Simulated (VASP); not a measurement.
All values below come from PBE GGA with D3 dispersion (Becke-Johnson damping), VASP's PBE PAW potentials (set 64) (plane waves; VASP 6.6.1).

VASP input:

File POSCAR:
```
CrO2
1
    4.4212919695     0.0000000000     0.0000000000
   -0.0000000000     4.4212919695     0.0000000000
    0.0000000000     0.0000000000     2.9160832005
Cr O
2 4
Direct
  0.0000000000   1.0000000000   1.0000000000
  0.5000000000   0.5000000000   0.5000000000
  0.3031823860   0.3031823860   0.0000000000
  0.8031823860   0.1968176140   0.5000000000
  0.1968176140   0.8031823860   0.5000000000
  0.6968176140   0.6968176140   1.0000000000
```

### INCAR
```
SYSTEM = CrO2
PREC = Accurate; ENCUT = 520; LREAL = .False.
LASPH = .True.; ICHARG = 11
EDIFF = 1E-7; NELM = 100; ALGO = Normal
LMAXMIX = 4
ISMEAR = 0; SIGMA = 0.05
GGA = PE; IVDW = 12
MAGMOM = 2*2.1 4*-0.1
ISPIN = 2
LWAVE = .False.; LCHARG = .False.; LORBIT = 11
```

KPOINTS:
```
k-points along high-symmetry lines
10
Line-mode
Reciprocal
  0.000000   0.000000   0.000000 ! GAMMA
  0.000000   0.500000   0.000000 ! X

  0.000000   0.500000   0.000000 ! X
  0.500000   0.500000   0.000000 ! M

  0.500000   0.500000   0.000000 ! M
  0.000000   0.000000   0.000000 ! GAMMA

  0.000000   0.000000   0.000000 ! GAMMA
  0.000000   0.000000   0.500000 ! Z

  0.000000   0.000000   0.500000 ! Z
  0.000000   0.500000   0.500000 ! R

  0.000000   0.500000   0.500000 ! R
  0.500000   0.500000   0.500000 ! A

  0.500000   0.500000   0.500000 ! A
  0.000000   0.000000   0.500000 ! Z

  0.000000   0.500000   0.000000 ! X
  0.000000   0.500000   0.500000 ! R

  0.500000   0.500000   0.000000 ! M
  0.500000   0.500000   0.500000 ! A
```

POTCAR, in this order: Cr_pv O (PBE.64 set). Program: vasp_std. Read from the step before: CHGCAR.

Output

### OSZICAR
```
       N       E                     dE             d eps       ncg     rms          rms(c)
DAV:   1     0.544678286973E+03    0.54468E+03   -0.27677E+04 10808   0.181E+03
DAV:   2     0.558164587783E-01   -0.54462E+03   -0.51489E+03 11940   0.515E+02
DAV:   3    -0.487329886522E+02   -0.48789E+02   -0.45968E+02 14020   0.150E+02
DAV:   4    -0.501061290881E+02   -0.13731E+01   -0.13446E+01 12522   0.250E+01
DAV:   5    -0.501625535107E+02   -0.56424E-01   -0.56360E-01 15872   0.407E+00
DAV:   6    -0.501633941534E+02   -0.84064E-03   -0.84042E-03 13012   0.446E-01
DAV:   7    -0.501634209278E+02   -0.26774E-04   -0.26775E-04 15944   0.586E-02
DAV:   8    -0.501634212794E+02   -0.35155E-06   -0.35084E-06 12224   0.628E-03
DAV:   9    -0.501634212868E+02   -0.73569E-08   -0.77479E-08  8436   0.972E-04
   1 F= -.51296232E+02 E0= -.51295071E+02  d E =-.232222E-02  mag=     4.0001
```

File OUTCAR:
```



 magnetization (x)

# of ion       s       p       d       tot
------------------------------------------
    1        0.026   0.028   2.063   2.118
    2        0.026   0.028   2.063   2.118
    3       -0.003  -0.081   0.000  -0.084
    4       -0.003  -0.081   0.000  -0.084
    5       -0.003  -0.081   0.000  -0.084
    6       -0.003  -0.081   0.000  -0.084
--------------------------------------------------
tot          0.039  -0.268   4.126   3.898
```
(Selected blocks of OUTCAR.)

File OUTCAR:
```
 val. band max:        5.6157804336   @ k =   0.5000   0.5000   0.3889

 cond. band min:       5.6345093968   @ k =   0.5000   0.5000   0.3889



 spin component 1

 k-point     1 :       0.0000    0.0000    0.0000
  band No.  band energies     occupation
      1     -39.2510      1.00000
      2     -39.2510      1.00000
      3     -39.1225      1.00000
      4     -39.1225      1.00000
      5     -39.0460      1.00000
      6     -39.0318      1.00000
      7     -14.1137      1.00000
      8     -12.4070      1.00000
      9     -11.9448      1.00000
     10     -11.9448      1.00000
     11      -1.9509      1.00000
     12      -1.2926      1.00000
     13      -0.7780      1.00000
     14       0.3352      1.00000
     15       0.3352      1.00000
     16       1.8213      1.00000
     17       1.8213      1.00000
     18       2.2340      1.00000
     19       4.0055      1.00000
     20       4.0744      1.00000
     21       4.3703      1.00000
     22       4.4669      1.00000
     23       4.4669      1.00000
     24       4.5314      1.00000
     25       4.5314      1.00000
     26       4.5585      1.00000
     27       5.0952      1.00000
     28       6.8015      0.00000
     29       6.8776      0.00000
     30       9.4920      0.00000

 k-point     2 :       0.0000    0.0556    0.0000
  band No.  band energies     occupation
      1     -39.2509      1.00000
      2     -39.2509      1.00000
      3     -39.1227      1.00000
      4     -39.1227      1.00000
      5     -39.0458      1.00000
      6     -39.0319      1.00000
      7     -14.1015      1.00000
      8     -12.4136      1.00000
      9     -11.9550      1.00000
     10     -11.9467      1.00000
     11      -1.9262      1.00000
     12      -1.2805      1.00000
     13      -0.7566      1.00000
     14       0.3370      1.00000
     15       0.3388      1.00000
     16       1.7879      1.00000
     17       1.8084      1.00000
...
```

The density is held fixed in this step, so its total energy and stress have no physical meaning. This ferromagnetic state is a metal: the "val. band max" and "cond. band min" lines only give levels next to the Fermi level at the sampled k-points, and their difference is no band gap.

The compound is CrO2 in the rutile structure. It was relaxed first.
